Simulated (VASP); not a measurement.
OSZICAR of a VASP run on ZnO (wurtzite):

OSZICAR:
```
       N       E                     dE             d eps       ncg     rms          rms(c)
DAV:   1     0.317233968449E+03    0.31723E+03   -0.21101E+04  1320   0.281E+03
DAV:   2     0.122548131801E+02   -0.30498E+03   -0.29388E+03  1374   0.491E+02
DAV:   3    -0.210854461324E+02   -0.33340E+02   -0.33096E+02  1554   0.169E+02
DAV:   4    -0.217685211632E+02   -0.68308E+00   -0.68243E+00  1440   0.253E+01
DAV:   5    -0.217735481655E+02   -0.50270E-02   -0.50267E-02  1548   0.213E+00    0.192E+01
DAV:   6    -0.187568858602E+02    0.30167E+01   -0.95686E+00  2286   0.685E+01    0.127E+01
DAV:   7    -0.189139360929E+02   -0.15705E+00   -0.25161E+00  1320   0.179E+01    0.697E+00
DAV:   8    -0.189138927949E+02    0.43298E-04   -0.57945E-01  1998   0.795E+00    0.160E+00
DAV:   9    -0.188699307952E+02    0.43962E-01   -0.13046E-01  2204   0.693E+00    0.290E-01
DAV:  10    -0.188723497555E+02   -0.24190E-02   -0.39670E-02  1356   0.161E+00    0.158E-01
DAV:  11    -0.188720867373E+02    0.26302E-03   -0.16871E-03  1904   0.774E-01    0.431E-02
DAV:  12    -0.188721144518E+02   -0.27715E-04   -0.27075E-04  1550   0.275E-01    0.177E-02
DAV:  13    -0.188721141567E+02    0.29514E-06   -0.16596E-05  1772   0.105E-01    0.595E-03
DAV:  14    -0.188721143876E+02   -0.23087E-06   -0.34396E-06  1310   0.190E-02
   1 F= -.11219585E+02 E0= -.11219585E+02  d E =-.112196E+02
```

Question: Which electronic solver shows in the log?

Answer: It is blocked Davidson (ALGO = Normal, or the opening steps of other solvers). The INCAR had ALGO = Normal.

Question: Can the final energy be trusted as converged?

Answer: Self-consistency was reached. It stopped with EDIFF = 1E-6, NELM = 100, NSW = 40 and EDIFFG = -0.02 after 1 ionic step (PBEsol GGA, plane waves, VASP's PBE PAW potentials (set 64)).

The compound is ZnO in the wurtzite structure. It was relaxed under an external pressure of 30 GPa, in this run too (PSTRESS = 300), so the F and E0 of the last line include the PV term: they give the enthalpy, -11.22 eV per cell, while the energy itself is the -18.87 eV of the last DAV line.
